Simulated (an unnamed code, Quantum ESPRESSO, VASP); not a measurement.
**NiB₂W₂ (Immm, 5 atoms in the cell) computed with different codes at matched settings**

Self-consistent single point.

```xyz
5
Lattice="-1.5713 2.2384 3.4784 1.5713 -2.2384 3.4784 1.5713 2.2384 -3.4784" Properties=species:S:1:pos:R:3 pbc="T T T"
Ni     0.0000     0.0000     0.0000
B      0.0000     0.9124     3.4784
B      1.5713     1.3260     0.0000
W      0.0000     2.2384     1.3955
W      1.5713     0.0000     2.0829
```

Shared settings, as the unnamed code writes them: kpoints.mp_grid.grid = 4 4 4; scf.occupations.method = fermi_dirac; scf.occupations.width = 0.1 eV. Potentials and cutoffs stand in the table.

```tsv
code	model	pressure (GPa)	largest force (eV/Å)	cutoff
Quantum ESPRESSO	LDA (PZ), GBRV 1.5 ultrasoft (LDA) pseudopotentials	7.37	0.531	50 Ry
VASP	LDA (PZ), VASP's LDA PAW potentials (set 64)	8.38	0.537	400 eV
unnamed code	LDA (PW92), PAW files made with PBE	6.77	0.512	default
```

Size of the force on each atom (eV/Å): Sizes of forces hide their directions.

```json
[
 {"code": "Quantum ESPRESSO", "Ni1": "0.000", "B2": "0.235", "B3": "0.235", "W4": "0.531", "W5": "0.531"},
 {"code": "VASP", "Ni1": "0.000", "B2": "0.235", "B3": "0.235", "W4": "0.537", "W5": "0.537"},
 {"code": "unnamed code", "Ni1": "0.000", "B2": "0.228", "B3": "0.228", "W4": "0.512", "W5": "0.512"}
]
```

On the unnamed code's run: spin-orbit coupling is off. Spin polarisation is off.

The spread over the programs that give each value: pressure within 1.61 GPa; largest force within 0.025 eV/Å.

The unnamed code's pressure is given at a fixed set of plane waves, as the other plane-wave codes print theirs; with its correction for the finite basis it is 6.90 GPa. The same LDA comes in different parametrisations, which differ slightly. In the pressure, VASP (by 1.01) lies more than 1 GPa from the median of the plane-wave programs.

On the base mesh (8 8 8) the same programs gave: Quantum ESPRESSO pressure 7.46 GPa; the unnamed code pressure 6.86 GPa; VASP pressure 8.47 GPa. The forces are far from converged on the 4 4 4 mesh: the unnamed code's largest force falls from 0.512 eV/Å there to 0.131 eV/Å on 8 8 8. The close agreement in forces above is thus agreement at equal mesh, not on the converged value.

VASP's run is marked for a possible Pulay error in its stress at this cutoff; no cutoff test was made.

The starting cell comes from a database of computed structures (which also holds hypothetical and non-ambient phases and stackings), without a prior relaxation at this level. Its lattice was rescaled by a random factor within 2.5 % of one.

Left out of this page: GPAW, Elk, FLEUR and SIESTA (not drawn, or without a comparable value).

Keys are those of the unnamed code.
